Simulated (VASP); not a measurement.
These are PBEsol GGA, VASP's PBE PAW potentials (set 64) (plane waves; VASP) values and carry that method's errors.

VASP input:

**KPOINTS**
```
K-points
0
Gamma
 7 7 5
0 0 0
```

### POSCAR
```
Na2CN2
3.519460
  0.7106082810  -0.7035873543   0.0008905387
  0.7106082810   0.7035873543   0.0008905387
 -0.5289190198   0.0000000000   1.4789012067
Na C N
2 1 2
Direct
  0.3245937686   0.3245937686   0.6903463580
  0.6754062314   0.6754062314   0.3096536420
  0.0000000000   0.0000000000   0.0000000000
  0.1568163164   0.1568163164   0.2282399877
  0.8431836836   0.8431836836   0.7717600123
```

### INCAR
```
SYSTEM = Na2CN2
PREC = Accurate; ENCUT = 520; LREAL = F
LASPH = T
EDIFF = 1E-7; NELM = 100; ALGO = Normal
ISMEAR = -5
GGA = PS
ISIF = 2
LWAVE = F; LCHARG = T; LORBIT = 11
NEDOS = 601
LEFG = T
```

POTCAR, in this order: Na_pv C N (PBE.64 set). Program: vasp_std.

### Question
Estimate the energy per atom (σ→0).

### Answer

- energy per atom (σ→0): -6.400 eV/atom

OSZICAR:
```
...
DAV:   9    -0.320007320562E+02    0.10516E-02   -0.18420E-02  3376   0.965E-01    0.245E-01
DAV:  10    -0.320018544276E+02   -0.11224E-02   -0.28743E-03  3130   0.435E-01    0.129E-01
DAV:  11    -0.320020517243E+02   -0.19730E-03   -0.32958E-04  3158   0.151E-01    0.397E-02
DAV:  12    -0.320020937685E+02   -0.42044E-04   -0.10352E-04  3148   0.665E-02    0.103E-02
DAV:  13    -0.320020950039E+02   -0.12354E-05   -0.90058E-06  3294   0.234E-02    0.603E-03
DAV:  14    -0.320020948686E+02    0.13531E-06   -0.66250E-07  3170   0.582E-03    0.128E-03
DAV:  15    -0.320020949058E+02   -0.37267E-07   -0.43562E-08  2596   0.224E-03
   1 F= -.32002095E+02 E0= -.32002095E+02  d E =0.000000E+00
```

The structure comes from a computed database's Na2CN2 entry (C2/m); how it stands against other phases isn't given here. It was relaxed first.
